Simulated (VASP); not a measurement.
# AlRh in VASP: work function with PBEsol

Aim: the work function of AlRh with PBEsol.

Everything below comes from runs of VASP 6.6.1. Logs are shortened: lines on timing, memory, paths and dates and some standing lists are left out, and cuts for length are marked.

### 1 The structure

The cell holds a slab with vacuum, 8 atoms: a = 2.960 Å, b = 4.186 Å, c = 20.279 Å, α = 90.00°, β = 90.00°, γ = 90.00°.

The cell was built by a generator and needn't be a form met in nature.

### 2 Work function, PBEsol

The input, INCAR:

```
SYSTEM = AlRh
PREC = Accurate ; ENCUT = 520
EDIFF = 1E-7 ; ISMEAR = 1
SIGMA = 0.1 ; LREAL = .False.
LASPH = .True. ; NELM = 100
ALGO = Normal ; ISIF = 2
LWAVE = .False. ; LCHARG = .True.
LDIPOL = .True. ; IDIPOL = 3
DIPOL = 0.5 0.5 0.500 ; GGA = PS
LVHAR = .True. ; LVACPOTAV = .True.
KPAR = 2
```

The input, KPOINTS:

```
regular mesh
0
Gamma
  13 9 1
  0 0 0
```

The input, POSCAR:

```
AlRh                                    
1.0
    2.9600000000      0.0000000000      0.0000000000
    0.0000000000      4.1860721000      0.0000000000
    0.0000000000      0.0000000000     20.2791000000
  Rh              Al            
     4     4
Direct
     0.0000000000000000    0.0000000000000000    0.3484337712607667
     0.0000000000000000    0.5000000000000000    0.4496573179926914
     0.0000000000000000    0.0000000000000000    0.5503426820073084
     0.0000000000000000    0.5000000000000000    0.6515662287392333
     0.5000000000000000    0.5000000000000000    0.3414236182847511
     0.5000000000000000    0.0000000000000000    0.4473759047370182
     0.5000000000000000    0.5000000000000000    0.5526240952629820
     0.5000000000000000    0.0000000000000000    0.6585763817152489
```

Potentials or basis: VASP PAW PBE potentials, release 64 (Rh_pv, Al).

The run is started by

```
> cat potpaw_PBE.64/Rh_pv/POTCAR potpaw_PBE.64/Al/POTCAR > POTCAR
> mpirun -np 2 vasp_std > vasp.out
```

OUTCAR:

```text
SYSTEM = AlRh
   PREC = Accurate
   ENCUT = 520
   EDIFF = 1E-7
   ISMEAR = 1
   LREAL = .False.
   LASPH = .True.
   NELM = 100
   ISIF = 2
   GGA = PS

 ion  position               nearest neighbor table
   1  0.000  0.000  0.348-   6 2.49   6 2.49   5 2.57   5 2.57   5 2.57   5 2.57   2 2.93   2 2.93

   2  0.000  0.500  0.450-   7 2.56   7 2.56   6 2.56   6 2.56   6 2.56   6 2.56   5 2.65   5 2.65
                             3 2.92   3 2.92   1 2.93   1 2.93
   3  0.000  0.000  0.550-   6 2.56   6 2.56   7 2.56   7 2.56   7 2.56   7 2.56   8 2.65   8 2.65
                             2 2.92   2 2.92   4 2.93   4 2.93
   4  0.000  0.500  0.652-   7 2.49   7 2.49   8 2.57   8 2.57   8 2.57   8 2.57   3 2.93   3 2.93

   5  0.500  0.500  0.341-   1 2.57   1 2.57   1 2.57   1 2.57   2 2.65   2 2.65   6 3.00   6 3.00

   6  0.500  0.000  0.447-   1 2.49   1 2.49   3 2.56   3 2.56   2 2.56   2 2.56   2 2.56   2 2.56
                             7 2.99   7 2.99   5 3.00   5 3.00
   7  0.500  0.500  0.553-   4 2.49   4 2.49   2 2.56   2 2.56   3 2.56   3 2.56   3 2.56   3 2.56
                             6 2.99   6 2.99   8 3.00   8 3.00
   8  0.500  0.000  0.659-   4 2.57   4 2.57   4 2.57   4 2.57   3 2.65   3 2.65   7 3.00   7 3.00

  LATTYP: Found a simple orthorhombic cell.
 ALAT       =     2.9600000000
 B/A-ratio  =     1.4142135473
 C/A-ratio  =     6.8510472973

  Lattice vectors:

 A1 = (   2.9600000000,   0.0000000000,   0.0000000000)
 A2 = (   0.0000000000,   4.1860721000,   0.0000000000)
 A3 = (   0.0000000000,   0.0000000000,  20.2791000000)

Analysis of symmetry for initial positions (statically):
=====================================================================
 Subroutine PRICEL returns:
 Original cell was already a primitive cell.

 Routine SETGRP: Setting up the symmetry group for a
 simple orthorhombic supercell.

 Subroutine GETGRP returns: Found  8 space group operations
 (whereof  4 operations were pure point group operations)
 out of a pool of  8 trial point group operations.

The static configuration has the point symmetry C_2v.
 The point group associated with its full space group is D_2h.

Analysis of symmetry for dynamics (positions and initial velocities):
=====================================================================
 Subroutine PRICEL returns:
 Original cell was already a primitive cell.

 Routine SETGRP: Setting up the symmetry group for a
 simple orthorhombic supercell.

 Subroutine GETGRP returns: Found  8 space group operations
 (whereof  4 operations were pure point group operations)
 out of a pool of  8 trial point group operations.

The dynamic configuration has the point symmetry C_2v.
 The point group associated with its full space group is D_2h.

 Subroutine INISYM returns: Found  8 space group operations
 (whereof  4 operations are pure point group operations),
 and found     1 'primitive' translations

----------------------------------------------------------------------------------------

                                     Primitive cell

  volume of cell :     251.2737

  direct lattice vectors                    reciprocal lattice vectors
     2.960000000  0.000000000  0.000000000     0.337837838  0.000000000  0.000000000
     0.000000000  4.186072100  0.000000000     0.000000000  0.238887429  0.000000000
     0.000000000  0.000000000 20.279100000     0.000000000  0.000000000  0.049311853

  length of vectors
     2.960000000  4.186072100 20.279100000     0.337837838  0.238887429  0.049311853

  position of ions in fractional coordinates (direct lattice)
     0.000000000  0.000000000  0.348433771
     0.000000000  0.500000000  0.449657318
     0.000000000  0.000000000  0.550342682
     0.000000000  0.500000000  0.651566229
     0.500000000  0.500000000  0.341423618
     0.500000000  0.000000000  0.447375905
     0.500000000  0.500000000  0.552624095
     0.500000000  0.000000000  0.658576382

  ion indices of the primitive-cell ions
   primitive index   ion index
                 1           1
                 2           2
                 3           3
                 4           4
                 5           5
                 6           6
                 7           7
                 8           8

----------------------------------------------------------------------------------------

 KPOINTS: regular mesh

Automatic generation of k-mesh.
 Grid dimensions read from file:
 generate k-points for:   13    9    1

 Generating k-lattice:

  Cartesian coordinates                     Fractional coordinates (reciprocal lattice)
     0.025987526  0.000000000  0.000000000     0.076923077  0.000000000  0.000000000
     0.000000000  0.026543048  0.000000000     0.000000000  0.111111111  0.000000000
     0.000000000  0.000000000  0.049311853     0.000000000  0.000000000  1.000000000

  Length of vectors
     0.025987526  0.026543048  0.049311853

  Shift w.r.t. Gamma in fractional coordinates (k-lattice)
     0.000000000  0.000000000  0.000000000

 Subroutine IBZKPT returns following result:
 ===========================================

 Found     35 irreducible k-points:

 Following reciprocal coordinates:
            Coordinates               Weight
  0.000000  0.000000  0.000000      1.000000
  0.076923  0.000000  0.000000      2.000000
  0.153846  0.000000  0.000000      2.000000
  0.230769  0.000000  0.000000      2.000000
  0.307692  0.000000  0.000000      2.000000
  0.384615  0.000000  0.000000      2.000000
[... 16 lines left out ...]
  0.076923  0.333333  0.000000      4.000000
  0.153846  0.333333  0.000000      4.000000
 [... further k-points ...]
   k-points           NKPTS =     35   k-points in BZ     NKDIM =     35   number of bands    NBANDS=     43
   number of dos      NEDOS =    301   number of ions     NIONS =      8
   total plane-waves  NPLWV = 122880
   dimension x,y,z NGX =    24 NGY =   32 NGZ =  160
   dimension x,y,z NGXF=    48 NGYF=   64 NGZF=  320
   ions per type =               4   4
   NGX,Y,Z   is equivalent  to a cutoff of  13.48, 12.71, 13.12 a.u.
   NGXF,Y,Z  is equivalent  to a cutoff of  26.96, 25.42, 26.23 a.u.
 SYSTEM =  AlRh
   PREC   = accura    normal or accurate (medium, high low for compatibility)
   ISTART =      0    job   : 0-new  1-cont  2-samecut
   ICHARG =      2    charge: 1-file 2-atom 10-const
   ISPIN  =      1    spin polarized calculation?
   LNONCOLLINEAR =      F non collinear calculations
   LSORBIT =      F    spin-orbit coupling
   LASPH  =      T    aspherical Exc in radial PAW
   ENCUT  =  520.0 eV  38.22 Ry    6.18 a.u.   5.50  7.78 37.71*2*pi/ulx,y,z
   NELM   =    100;   NELMIN=  2; NELMDL= -5     # of ELM steps
   EDIFF  = 0.1E-06   stopping-criterion for ELM
   LREAL  =      F    real-space projection
   EDIFFG = 0.1E-05   stopping-criterion for IOM
   NSW    =      0    number of steps for IOM
   IBRION =     -1    ionic relax: 0-MD 1-quasi-New 2-CG
   NFREE  =      0    steps in history (QN), initial steepest desc. (CG)
   ISIF   =      2    stress and relaxation
   ISYM   =      2    0-nonsym 1-usesym 2-fastsym
   POTIM  = 0.5000    time-step for ionic-motion
   TEBEG  =    0.0;   TEEND  =   0.0 temperature during run
   PSTRESS=    0.0 pullay stress
   NELECT =      72.0000    total number of electrons
   NUPDOWN=      -1.0000    fix difference up-down
   EMIN   =  10.00;   EMAX   =-10.00  energy-range for DOS
   EFERMI =   0.00;   METHOD = LEGACY
   ISMEAR =     1;   SIGMA  =   0.10  broadening in eV -4-tet -1-fermi 0-gaus
   EFERMI_NEDOS =   21; number of points for ismear=-14 and -15
   IALGO  =     38    algorithm
   IMIX   =      4    mixing-type and parameters
     AMIX     =   0.40;   BMIX     =  1.00
     AMIX_MAG =   1.60;   BMIX_MAG =  1.00
  volume/ion in A,a.u.               =      31.41       211.96
  Fermi-wavevector in a.u.,A,eV,Ry     =   1.079286  2.039555 15.848865  1.164859
  Thomas-Fermi vector in A             =   2.215247
   LORBIT       =      0    0 simple, 1 ext, 2 COOP (PROOUT), +10 PAW based schemes
   GGA     = PS    functional components
   LHFCALC =     F    Hartree Fock is set to
   AEXX    =    0.0000 exact exchange contribution
   IVDW    =     0    specifies the selected vdW correction
   LEPSILON=     F    determine dielectric tensor
   LRPA    =     F    only Hartree local field effects (RPA)
 non-spin polarized calculation
 Methfessel and Paxton  Order N= 1 SIGMA  =   0.10
  energy-cutoff  :      520.00
  volume of cell :      251.27
 maximum number of plane-waves:      6843
 NGX is ok and might be reduce to    24
   NGX = 11   NGY = 15   NGZ = 75

 number of electron      71.9999986 magnetization

 dipolmoment           0.000000      0.000000     -0.000000 electrons x Angstroem

 Free energy of the ion-electron system (eV)
  ---------------------------------------------------
  ext. energy  EPLUGINS =         0.00000000
  ---------------------------------------------------
  free energy    TOTEN  =       -54.40397161 eV

  energy without entropy =      -54.40095815  energy(sigma->0) =      -54.40296713

 E-fermi :   1.7911     XC(G=0):  -6.3007

 val. band max:        1.7787648382   @ k =   0.4615   0.4444   0.0000
 cond. band min:       1.7925613860   @ k =   0.4615   0.0000   0.0000
 fundamental gap:      0.0137965478
 Fermi energy:         1.7910649536

 k-point     1 :       0.0000    0.0000    0.0000
  band No.  band energies     occupation
      1     -44.4427      2.00000
      2     -44.4148      2.00000
      3     -44.3613      2.00000
      4     -44.3382      2.00000
      5     -44.3029      2.00000
      6     -44.2873      2.00000
[... 35 lines left out ...]
     42       6.2348      0.00000
     43       6.6248      0.00000

 k-point     2 :       0.0769    0.0000    0.0000
  band No.  band energies     occupation
      1     -44.4418      2.00000
      2     -44.4139      2.00000
      3     -44.3605      2.00000
      4     -44.3373      2.00000
      5     -44.3120      2.00000
      6     -44.2961      2.00000
[... 35 lines left out ...]
     42       6.3383      0.00000
     43       6.6475      0.00000

 k-point     3 :       0.1538    0.0000    0.0000
  band No.  band energies     occupation
      1     -44.4393      2.00000
      2     -44.4113      2.00000
      3     -44.3582      2.00000
      4     -44.3371      2.00000
      5     -44.3350      2.00000
      6     -44.3204      2.00000
[... 35 lines left out ...]
     42       6.3233      0.00000
     43       6.6539      0.00000

 k-point     4 :       0.2308    0.0000    0.0000
  band No.  band energies     occupation
      1     -44.4357      2.00000
      2     -44.4076      2.00000
      3     -44.3724      2.00000
      4     -44.3550      2.00000
      5     -44.3546      2.00000
      6     -44.3316      2.00000
[... 863 lines left out ...]
     42       5.9379      0.00000
     43       6.8938      0.00000

 k-point    23 :       0.0769    0.3333    0.0000
  band No.  band energies     occupation
      1     -44.4446      2.00000
      2     -44.4333      2.00000
      3     -44.3469      2.00000
      4     -44.3388      2.00000
      5     -44.3079      2.00000
      6     -44.3000      2.00000
[... 35 lines left out ...]
     42       6.0749      0.00000
     43       6.9784      0.00000

 k-point    24 :       0.1538    0.3333    0.0000
  band No.  band energies     occupation
      1     -44.4418      2.00000
      2     -44.4306      2.00000
      3     -44.3445      2.00000
      4     -44.3364      2.00000
      5     -44.3327      2.00000
      6     -44.3244      2.00000
[... 35 lines left out ...]
     42       6.4211      0.00000
     43       7.2226      0.00000

 [... further k-points ...]

------------------------ aborting loop because EDIFF is reached ----------------------------------------

  FORCE on cell =-STRESS in cart. coord.  units (eV):
  Direction    XX          YY          ZZ          XY          YZ          ZX
  --------------------------------------------------------------------------------------
  -------------------------------------------------------------------------------------
  Total       -4.6861275     -3.2828852      0.0298838      0.0000000      0.0000000      0.0000000
  in kB      -29.8797935    -20.9324077      0.1905460      0.0000000      0.0000000      0.0000000
  external PRESSURE =     -16.8738851 kB  Pullay stress =       0.0000000 kB

 VOLUME and BASIS-vectors are now :
 -----------------------------------------------------------------------------
  energy-cutoff  :      520.00
  volume of cell :      251.27
      direct lattice vectors                 reciprocal lattice vectors
     2.960000000  0.000000000  0.000000000     0.337837838  0.000000000  0.000000000
     0.000000000  4.186072100  0.000000000     0.000000000  0.238887429  0.000000000
     0.000000000  0.000000000 20.279100000     0.000000000  0.000000000  0.049311853

 POSITION                                       TOTAL-FORCE (eV/Angst)
 -----------------------------------------------------------------------------------
      0.00000      0.00000      7.06592         0.000000      0.000000     -0.003002
      0.00000      2.09304      9.11865         0.000000      0.000000     -0.003500
      0.00000      0.00000     11.16045         0.000000      0.000000      0.003500
      0.00000      2.09304     13.21318         0.000000      0.000000      0.003002
      1.48000      2.09304      6.92376         0.000000      0.000000     -0.004261
      1.48000      0.00000      9.07238         0.000000      0.000000     -0.008631
      1.48000      2.09304     11.20672         0.000000      0.000000      0.008631
      1.48000      0.00000     13.35534         0.000000      0.000000      0.004261
 -----------------------------------------------------------------------------------
    total drift:                                0.000000      0.000000      0.000000

  FREE ENERGIE OF THE ION-ELECTRON SYSTEM (eV)
  ---------------------------------------------------
  free  energy   TOTEN  =       -54.4039716140 eV

  energy  without entropy=      -54.4009581484  energy(sigma->0) =      -54.40296713

 vacuum level on the upper side and lower side of the slab         6.725         6.725
```

Run time: 2.9 min. Hardware: 2 MPI ranks of Intel Xeon 6975P-C (Granite Rapids), shared host; peak memory 0.51 GiB.

Results:

```
Free energy                     : -54.4040 eV
Largest force                   : 0.009 eV/Å
Band gap on the k mesh          : none (metal or under the smearing width)
Work function of the upper face : 4.93 eV
Work function of the lower face : 4.93 eV
```

Forces in eV/Å, atoms in the order of the input:
```
Rh   0.000  0.000 -0.003
Rh   0.000  0.000 -0.004
Rh   0.000  0.000  0.004
Rh   0.000  0.000  0.003
Al   0.000  0.000 -0.004
Al   0.000  0.000 -0.009
Al   0.000  0.000  0.009
Al   0.000  0.000  0.004
```

Levels at points of the mesh, in eV from the Fermi level:
| k point | band 33 | band 34 | band 35 | band 36 | band 37 | band 38 | band 39 | band 40 |
| --- | --- | --- | --- | --- | --- | --- | --- | --- |
| (0.00, 0.00, 0.00) | -1.11 | -1.05 | -0.95 | -0.88 | -0.80 | -0.40 | 1.61 | 3.34 |

Caveat: the PAW data sets were made with another functional, which shifts forces and pressure a little.
